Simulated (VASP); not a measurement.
Output of a VASP run:

File OUTCAR:
```
 ion  position               nearest neighbor table
   1  0.750  0.750  0.750-   3 2.76   3 2.76   3 2.76   3 2.76
   2  0.250  0.250  0.250-   3 2.76   3 2.76   3 2.76   3 2.76
   3  0.000  0.000  0.000-   1 2.76   1 2.76   1 2.76   2 2.76   2 2.76   2 2.76   2 2.76   1 2.76
  LATTYP: Found a face centered cubic cell.
 ALAT       =     6.3685900000
 Subroutine PRICEL returns:
 Original cell was already a primitive cell.
 Subroutine GETGRP returns: Found 48 space group operations
The static configuration has the point symmetry O_h .
The dynamic configuration has the point symmetry O_h .
 Subroutine INISYM returns: Found 48 space group operations
 Subroutine IBZKPT returns following result:
 Found      8 irreducible k-points:

 Following reciprocal coordinates:
            Coordinates               Weight
  0.000000  0.000000  0.000000      1.000000
  0.250000  0.000000  0.000000      8.000000
  0.500000  0.000000  0.000000      4.000000
  0.250000  0.250000  0.000000      6.000000
  0.500000  0.250000  0.000000     24.000000
 -0.250000  0.250000  0.000000     12.000000
  0.500000  0.500000  0.000000      3.000000
 -0.250000  0.500000  0.250000      6.000000
   k-points           NKPTS =      8   k-points in BZ     NKDIM =      8   number of bands    NBANDS=     21
   number of dos      NEDOS =    301   number of ions     NIONS =      3
   total plane-waves  NPLWV =  21952
   dimension x,y,z NGX =    28 NGY =   28 NGZ =   28
   dimension x,y,z NGXF=    56 NGYF=   56 NGZF=   56
   ions per type =               2   1
   PREC   = normal    normal or accurate (medium, high low for compatibility)
   ISTART =      0    job   : 0-new  1-cont  2-samecut
   ICHARG =      2    charge: 1-file 2-atom 10-const
   ISPIN  =      1    spin polarized calculation?
   LNONCOLLINEAR =      F non collinear calculations
   LSORBIT =      F    spin-orbit coupling
   INIWAV =      1    electr: 0-lowe 1-rand  2-diag
   ENCUT  =  500.0 eV  36.75 Ry    6.06 a.u.   8.21  8.21  8.21*2*pi/ulx,y,z
   NELM   =    100;   NELMIN=  2; NELMDL= -5     # of ELM steps
   EDIFF  = 0.1E-07   stopping-criterion for ELM
   LREAL  =      F    real-space projection
   NLSPLINE    = F    spline interpolate recip. space projectors
   LMAXMIX     =    2 max onsite mixed and CHGCAR
   VOSKOWN=      0    Vosko Wilk Nusair interpolation
   EDIFFG = 0.1E-06   stopping-criterion for IOM
   NSW    =      0    number of steps for IOM
   NBLOCK =      1;   KBLOCK =      1    inner block; outer block
   IBRION =     -1    ionic relax: 0-MD 1-quasi-New 2-CG
   NFREE  =      0    steps in history (QN), initial steepest desc. (CG)
   ISIF   =      2    stress and relaxation
   ISYM   =      2    0-nonsym 1-usesym 2-fastsym
   TEIN   =    0.0    initial temperature
   TEBEG  =    0.0;   TEEND  =   0.0 temperature during run
   SMASS  =  -3.00    Nose mass-parameter (am)
   PSTRESS=    0.0 pullay stress
   NELECT =      34.0000    total number of electrons
   EFERMI =   0.00;   METHOD = LEGACY
   ISMEAR =     0;   SIGMA  =   0.01  broadening in eV -4-tet -1-fermi 0-gaus
   IALGO  =     38    algorithm
   LDIAG  =      T    sub-space diagonalisation (order eigenvalues)
   IMIX   =      4    mixing-type and parameters
     AMIX     =   0.40;   BMIX     =  1.00
     AMIX_MAG =   1.60;   BMIX_MAG =  1.00
     AMIN     =   0.10
   GGA     = PE    functional components
   VOSKOWN =     0    Vosko Wilk Nusair interpolation
   LHFCALC =     F    Hartree Fock is set to
   LHFONE  =     F    Hartree Fock one center treatment
   AEXX    =    0.0000 exact exchange contribution
   IVDW    =     0    specifies the selected vdW correction
   LEPSILON=     F    determine dielectric tensor
   LRPA    =     F    only Hartree local field effects (RPA)
  energy-cutoff  :      500.00
  volume of cell :       64.58
      direct lattice vectors                 reciprocal lattice vectors
     0.000000000  3.184295000  3.184295000    -0.157020628  0.157020628  0.157020628
     3.184295000  0.000000000  3.184295000     0.157020628 -0.157020628  0.157020628
     3.184295000  3.184295000  0.000000000     0.157020628  0.157020628 -0.157020628
 k-point     1 :   0.0000 0.0000 0.0000  plane waves:    1639
...
```

File OSZICAR:
```
       N       E                     dE             d eps       ncg     rms          rms(c)
DAV:   1     0.538875511973E+03    0.53888E+03   -0.21267E+04   356   0.397E+03
DAV:   2     0.660620450636E+02   -0.47281E+03   -0.46707E+03   344   0.930E+02
DAV:   3    -0.263174358596E+02   -0.92379E+02   -0.91938E+02   414   0.364E+02
DAV:   4    -0.366302834627E+02   -0.10313E+02   -0.10310E+02   573   0.156E+02
DAV:   5    -0.367570848075E+02   -0.12680E+00   -0.12680E+00   473   0.169E+01    0.408E+01
DAV:   6    -0.365420605978E+02    0.21502E+00   -0.17810E-01   465   0.851E+00    0.248E+01
DAV:   7    -0.364480667689E+02    0.93994E-01   -0.13429E-01   455   0.477E+00    0.348E-01
DAV:   8    -0.364489672187E+02   -0.90045E-03   -0.15504E-02   527   0.203E+00    0.181E-01
DAV:   9    -0.364499026722E+02   -0.93545E-03   -0.30292E-03   440   0.422E-01    0.287E-01
DAV:  10    -0.364498868409E+02    0.15831E-04   -0.23407E-04   452   0.175E-01    0.450E-02
DAV:  11    -0.364499826123E+02   -0.95771E-04   -0.21215E-04   440   0.811E-02    0.657E-02
DAV:  12    -0.364499855112E+02   -0.28990E-05   -0.11034E-05   428   0.450E-02    0.414E-03
DAV:  13    -0.364499860635E+02   -0.55223E-06   -0.17169E-06   397   0.163E-02    0.755E-03
DAV:  14    -0.364499861620E+02   -0.98536E-07   -0.25303E-07   408   0.706E-03    0.645E-04
DAV:  15    -0.364499861409E+02    0.21078E-07   -0.27096E-08   304   0.208E-03    0.336E-04
DAV:  16    -0.364499861450E+02   -0.40227E-08   -0.24768E-09   238   0.122E-03
   1 F= -.36449986E+02 E0= -.36449986E+02  d E =-.585558E-13
```

### OUTCAR
```
------------------------ aborting loop because EDIFF is reached ----------------------------------------
  FORCE on cell =-STRESS in cart. coord.  units (eV):
  Direction    XX          YY          ZZ          XY          YZ          ZX
  --------------------------------------------------------------------------------------
  Total        0.0678494      0.0678494      0.0678494     -0.0000000     -0.0000000      0.0000000
  in kB        1.6833987      1.6833987      1.6833987     -0.0000000     -0.0000000      0.0000000
  external PRESSURE =       1.6833987 kB  Pullay stress =       0.0000000 kB
  volume of cell :       64.58
      direct lattice vectors                 reciprocal lattice vectors
     0.000000000  3.184295000  3.184295000    -0.157020628  0.157020628  0.157020628
     3.184295000  0.000000000  3.184295000     0.157020628 -0.157020628  0.157020628
     3.184295000  3.184295000  0.000000000     0.157020628  0.157020628 -0.157020628
  FREE ENERGIE OF THE ION-ELECTRON SYSTEM (eV)
  ---------------------------------------------------
  free  energy   TOTEN  =       -36.4499861450 eV

  energy  without entropy=      -36.4499861450  energy(sigma->0) =      -36.44998614
```
(Selected blocks of OUTCAR.)

### POSCAR
```
Mg2Ge
1
    0.0000000000     3.1842950000     3.1842950000
    3.1842950000     0.0000000000     3.1842950000
    3.1842950000     3.1842950000     0.0000000000
Mg Ge
2 1
Direct
  0.7500000000   0.7500000000   0.7500000000
  0.2500000000   0.2500000000   0.2500000000
  0.0000000000   0.0000000000   0.0000000000
```

**Question.** Write an INCAR and KPOINTS that could have produced this output.

**Answer.** Several could match; the one computed here: the input of the run itself, PBE GGA, plane waves, VASP's PBE PAW potentials (set 64).

### KPOINTS
```
Automatic mesh
0
Gamma
4 4 4
0 0 0
```

**INCAR**
```
SYSTEM = Mg2Ge
PREC = Normal
ENCUT = 500
EDIFF = 1E-8
NELM = 100
ALGO = Normal
LREAL = .FALSE.
LASPH = .TRUE.
ISMEAR = 0
SIGMA = 0.01
GGA = PE
LWAVE = .TRUE.
LCHARG = .FALSE.
```

POTCAR, in this order: Mg_sv_GW Ge_d_GW (PBE.64 set). Program: vasp_std.

The structure comes from a computed database's Mg2Ge entry (Fm-3m); how it stands against other phases isn't given here. The cell was not relaxed at this level. The k-mesh is coarse (spacing up to 0.43 per Å, 2π included), so the numbers may not be converged in it.
